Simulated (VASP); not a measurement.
# MnCl2 (Fm-3m) in VASP: a series of runs, part 2 of 2

VASP 6.6.1.

## 3. Single point, r2SCAN+U, collinear spin, ferrimagnetic start

INCAR reads:

```
PREC = Accurate
ENCUT = 520
EDIFF = 1E-7
ISMEAR = 0
SIGMA = 0.05
LREAL = False
LASPH = True
NELM = 100
ALGO = Normal
ISIF = 2
LWAVE = False
LCHARG = True
ISPIN = 2
MAGMOM = 4 -2 0 0 0 0
LORBIT = 11
LMAXMIX = 4
LDAU = True
LDAUTYPE = 2
LDAUL = 2 -1
LDAUU = 6 0
LDAUJ = 0 0
LDAUPRINT = 1
METAGGA = R2SCAN
LMIXTAU = True
LELF = True
LVHAR = True
```

KPOINTS reads:

```
regular mesh
0
Gamma
  5 5 5
```

POSCAR reads:

```
MnCl2
1.0
    3.1637246900      3.1637246900      6.3274493800
    3.1637246900     -3.1637246900      0.0000000000
    3.1637246900      3.1637246900      0.0000000000
Mn Cl
2 4
Direct
    0.0000000000      0.0000000000      0.0000000000
    0.5000000000      0.5000000000      0.0000000000
    0.2500000000      0.0000000000      0.2500000000
    0.7500000000      0.5000000000      0.2500000000
    0.7500000000      0.0000000000      0.7500000000
    0.2500000000      0.5000000000      0.7500000000
```

Potentials or basis: VASP PAW PBE potentials, release 64 (Mn_pv, Cl).

Run with:

```bash
$ cat potpaw_PBE.64/Mn_pv/POTCAR potpaw_PBE.64/Cl/POTCAR > POTCAR
$ mpirun -np 1 vasp_std > vasp.out
```

OUTCAR:

```text
PREC = Accurate
   ENCUT = 520
   EDIFF = 1E-7
   ISMEAR = 0
   LREAL = False
   LASPH = True
   NELM = 100
   ISIF = 2
   ISPIN = 2
   LORBIT = 11
   METAGGA = R2SCAN

 ion  position               nearest neighbor table
   1  0.000  0.000  0.000-   5 2.74   3 2.74   4 2.74   5 2.74   6 2.74   3 2.74   4 2.74   6 2.74

   2  0.500  0.500  0.000-   6 2.74   4 2.74   4 2.74   5 2.74   6 2.74   3 2.74   3 2.74   5 2.74

   3  0.250  0.000  0.250-   1 2.74   1 2.74   2 2.74   2 2.74
   4  0.750  0.500  0.250-   2 2.74   1 2.74   2 2.74   1 2.74
   5  0.750  0.000  0.750-   1 2.74   2 2.74   1 2.74   2 2.74
   6  0.250  0.500  0.750-   2 2.74   2 2.74   1 2.74   1 2.74

  LATTYP: Found a simple tetragonal cell.
 ALAT       =     4.4741823642
 C/A-ratio  =     1.4142135624

  Lattice vectors:

 A1 = (   3.1637246900,  -3.1637246900,   0.0000000000)
 A2 = (   3.1637246900,   3.1637246900,   0.0000000000)
 A3 = (   0.0000000000,   0.0000000000,   6.3274493800)

Analysis of symmetry for initial positions (statically):
=====================================================================
 Subroutine PRICEL returns following result:

  LATTYP: Found a face centered cubic cell.
 ALAT       =     6.3274493800

  Lattice vectors:

 A1 = (   3.1637246900,   0.0000000000,   3.1637246900)
 A2 = (   3.1637246900,   3.1637246900,   0.0000000000)
 A3 = (   0.0000000000,   3.1637246900,   3.1637246900)

   2 primitive cells build up your supercell.

 Routine SETGRP: Setting up the symmetry group for a
 simple tetragonal supercell.

 Subroutine GETGRP returns: Found 16 space group operations
 (whereof 16 operations were pure point group operations)
 out of a pool of 16 trial point group operations.

The static configuration has the point symmetry D_4h.

Analysis of symmetry for dynamics (positions and initial velocities):
=====================================================================
 Subroutine PRICEL returns following result:

  LATTYP: Found a face centered cubic cell.
 ALAT       =     6.3274493800

  Lattice vectors:

 A1 = (   3.1637246900,   0.0000000000,   3.1637246900)
 A2 = (   3.1637246900,   3.1637246900,   0.0000000000)
 A3 = (   0.0000000000,   3.1637246900,   3.1637246900)

   2 primitive cells build up your supercell.

 Routine SETGRP: Setting up the symmetry group for a
 simple tetragonal supercell.

 Subroutine GETGRP returns: Found 16 space group operations
 (whereof 16 operations were pure point group operations)
 out of a pool of 16 trial point group operations.

The dynamic configuration has the point symmetry D_4h.

[... 199 lines left out ...]
  0.0000  0.0000  0.0040 -0.0000 -0.0000
  0.0000  0.0000 -0.0000  0.0270  0.0000
 -0.0000 -0.0000 -0.0000  0.0000  0.0041

spin component  2

  0.9640 -0.0000  0.0000 -0.0000 -0.0000
 -0.0000  0.9638  0.0000  0.0000  0.0000
  0.0000  0.0000  0.9485 -0.0000  0.0000
 -0.0000  0.0000 -0.0000  0.9638  0.0000
 -0.0000  0.0000  0.0000  0.0000  0.9486

 occupancies and eigenvectors

  o =  0.0040  v =  0.0000  0.0000  1.0000 -0.0000  0.0000  0.0000  0.0000  0.0000  0.0000  0.0000      0.0000  0.0000  0.0000  0.0000  0.0000  0.0000  0.0000  0.0000  0.0000  0.0000
  o =  0.0041  v =  0.0000  0.0000 -0.0000  0.0000  1.0000  0.0000  0.0000  0.0000  0.0000  0.0000      0.0000  0.0000  0.0000  0.0000  0.0000  0.0000  0.0000  0.0000  0.0000  0.0000
  o =  0.0270  v =  0.0000 -1.0000  0.0000  0.0035  0.0000  0.0000  0.0000  0.0000  0.0000  0.0000      0.0000  0.0000  0.0000  0.0000  0.0000  0.0000  0.0000  0.0000  0.0000  0.0000
  o =  0.0270  v =  0.0000 -0.0035  0.0000 -1.0000  0.0000  0.0000  0.0000  0.0000  0.0000  0.0000      0.0000  0.0000  0.0000  0.0000  0.0000  0.0000  0.0000  0.0000  0.0000  0.0000
  o =  0.0271  v =  1.0000  0.0000  0.0000  0.0000  0.0000  0.0000  0.0000  0.0000  0.0000  0.0000      0.0000  0.0000  0.0000  0.0000  0.0000  0.0000  0.0000  0.0000  0.0000  0.0000
  o =  0.9485  v =  0.0000  0.0000  0.0000  0.0000  0.0000  0.0000  0.0000  1.0000 -0.0000 -0.0000      0.0000  0.0000  0.0000  0.0000  0.0000  0.0000  0.0000  0.0000  0.0000  0.0000
  o =  0.9486  v =  0.0000  0.0000  0.0000  0.0000  0.0000  0.0000  0.0000 -0.0000  0.0000 -1.0000      0.0000  0.0000  0.0000  0.0000  0.0000  0.0000  0.0000  0.0000  0.0000  0.0000
  o =  0.9638  v =  0.0000  0.0000  0.0000  0.0000  0.0000  0.0000  0.0038 -0.0000 -1.0000 -0.0000      0.0000  0.0000  0.0000  0.0000  0.0000  0.0000  0.0000  0.0000  0.0000  0.0000
  o =  0.9638  v =  0.0000  0.0000  0.0000  0.0000  0.0000  0.0000  1.0000 -0.0000  0.0038  0.0000      0.0000  0.0000  0.0000  0.0000  0.0000  0.0000  0.0000  0.0000  0.0000  0.0000
  o =  0.9640  v =  0.0000  0.0000  0.0000  0.0000  0.0000  1.0000  0.0000  0.0000  0.0000  0.0000      0.0000  0.0000  0.0000  0.0000  0.0000  0.0000  0.0000  0.0000  0.0000  0.0000

 number of electron      54.0000010 magnetization      -0.0000042

 Free energy of the ion-electron system (eV)
  ---------------------------------------------------
  ext. energy  EPLUGINS =         0.00000000
  ---------------------------------------------------
  free energy    TOTEN  =       -59.57122210 eV

  energy without entropy =      -59.57122210  energy(sigma->0) =      -59.57122210

 E-fermi :   2.7107     XC(G=0):  -9.9511

 val. band max:        2.4003968043   @ k =   0.0000   0.0000   0.0000
 cond. band min:       6.1349773457   @ k =   0.0000   0.0000   0.0000
 fundamental gap:      3.7345805414
 Fermi energy:         2.7106714374

 spin component 1

 k-point     1 :       0.0000    0.0000    0.0000
  band No.  band energies     occupation
      1     -49.4885      1.00000
      2     -49.4878      1.00000
      3     -49.4877      1.00000
      4     -42.8190      1.00000
      5     -42.8185      1.00000
      6     -42.8182      1.00000
[... 637 lines left out ...]
     32       9.0440      0.00000
     33       9.2889      0.00000
 Fermi energy:         2.7106714374

 spin component 2

 k-point     1 :       0.0000    0.0000    0.0000
  band No.  band energies     occupation
      1     -49.4885      1.00000
      2     -49.4878      1.00000
      3     -49.4877      1.00000
      4     -42.8190      1.00000
      5     -42.8185      1.00000
      6     -42.8182      1.00000
[... 637 lines left out ...]
     32       9.0440      0.00000
     33       9.2889      0.00000

------------------------ aborting loop because EDIFF is reached ----------------------------------------

  FORCE on cell =-STRESS in cart. coord.  units (eV):
  Direction    XX          YY          ZZ          XY          YZ          ZX
  --------------------------------------------------------------------------------------
  -------------------------------------------------------------------------------------
  Total        1.6601191      1.6601191      1.7041920      0.0000000     -0.0000000      0.0000000
  in kB       20.9987660     20.9987660     21.5562431      0.0000000     -0.0000000      0.0000000
  external PRESSURE =      21.1845917 kB  Pullay stress =       0.0000000 kB

 VOLUME and BASIS-vectors are now :
 -----------------------------------------------------------------------------
  energy-cutoff  :      520.00
  volume of cell :      126.66
      direct lattice vectors                 reciprocal lattice vectors
     3.163724690  3.163724690  6.327449380     0.000000000  0.000000000  0.158041565
     3.163724690 -3.163724690  0.000000000     0.158041565 -0.158041565  0.000000000
     3.163724690  3.163724690  0.000000000     0.158041565  0.158041565 -0.158041565

 POSITION                                       TOTAL-FORCE (eV/Angst)
 -----------------------------------------------------------------------------------
      0.00000      0.00000      0.00000         0.000000      0.000000      0.000000
      3.16372      0.00000      3.16372         0.000000      0.000000      0.000000
      1.58186      1.58186      1.58186        -0.000000      0.000000     -0.000002
      4.74559      1.58186      4.74559         0.000000     -0.000000      0.000002
      4.74559      4.74559      4.74559         0.000000     -0.000000      0.000002
      4.74559      1.58186      1.58186        -0.000000     -0.000000     -0.000002
 -----------------------------------------------------------------------------------
    total drift:                               -0.000000     -0.000000      0.000000

  FREE ENERGIE OF THE ION-ELECTRON SYSTEM (eV)
  ---------------------------------------------------
  free  energy   TOTEN  =       -59.5712220970 eV

  energy  without entropy=      -59.5712220970  energy(sigma->0) =      -59.57122210

 total charge

# of ion       s       p       d       tot
------------------------------------------
    1        0.152   6.096   4.864  11.112
    2        0.152   6.096   4.864  11.112
    3        1.610   3.603   0.000   5.213
    4        1.610   3.603   0.000   5.213
    5        1.610   3.603   0.000   5.213
    6        1.610   3.603   0.000   5.213
--------------------------------------------------
tot          6.744  26.606   9.728  43.078

 magnetization (x)

# of ion       s       p       d       tot
------------------------------------------
    1        0.025   0.018   4.690   4.733
    2       -0.025  -0.018  -4.690  -4.733
    3        0.000   0.000   0.000   0.000
    4        0.000   0.000   0.000   0.000
    5        0.000   0.000   0.000   0.000
    6        0.000   0.000   0.000   0.000
--------------------------------------------------
tot         -0.000   0.000   0.000   0.000
```

It took 6.7 min on 1 thread of Intel Xeon 6975P-C (Granite Rapids), shared host; peak memory 0.41 GiB.

What came out:

* Free energy: -59.5712 eV
* Pressure: 2.1 GPa
* Band gap on the k mesh: 3.73 eV
* Net moment: 0.00 μB per cell
* Site moments: Mn +4.73, -4.73; Cl +0.00 μB
* Valence electrons inside the program's atomic spheres: Mn 11.11; Cl 5.21

Levels at points of the mesh, in eV from the valence-band top:
Spin up:
```tsv
k point	band 25	band 26	band 27	band 28	band 29	band 30
(0.00, 0.00, 0.00)	-0.23	-0.23	0.00	3.73	4.81	6.06
```
Spin down:
| k point | band 25 | band 26 | band 27 | band 28 | band 29 | band 30 |
| --- | --- | --- | --- | --- | --- | --- |
| (0.00, 0.00, 0.00) | -0.23 | -0.23 | 0.00 | 3.73 | 4.81 | 6.06 |

Eigenvalues of the final occupation matrices:
| site | spin | trace | eigenvalues |
| --- | --- | --- | --- |
| site 1 d | 1 | 4.79 | 0.95 0.95 0.96 0.96 0.96 |
| site 1 d | 2 | 0.09 | 0.00 0.00 0.03 0.03 0.03 |
| site 2 d | 1 | 0.09 | 0.00 0.00 0.03 0.03 0.03 |
| site 2 d | 2 | 4.79 | 0.95 0.95 0.96 0.96 0.96 |

Caveat: the PAW data sets were made with another functional, which shifts forces and pressure a little; an odd mesh through Γ misses points on the zone boundary, where band edges often lie.
